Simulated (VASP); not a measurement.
For cubic KF (space group Fm-3m), PBE GGA, VASP's PBE PAW potentials (set 64) run with VASP gives ε∞ = 2.01, a static ε₀ = 5.08 and a transverse optical mode at 213 cm⁻¹.

### Question
Estimate the longitudinal optical frequency at Γ.

### Answer
By the Lyddane-Sachs-Teller relation, ω_LO = ω_TO √(ε₀/ε∞) = 213 × √(5.08/2.01) = 339 cm⁻¹.

The structure comes from a computed database's KF entry; how it stands against other phases isn't given here. The cell was not relaxed at this level: its primitive edge was held at 3.711 Å, shorter than in real KF, which stiffens the transverse mode and lowers ε₀. The run is one of a series of settings (EDIFF = 1E-8, IBRION = 8, LEPSILON = .TRUE., NSW = 1 against the base run), some of them coarse on purpose.
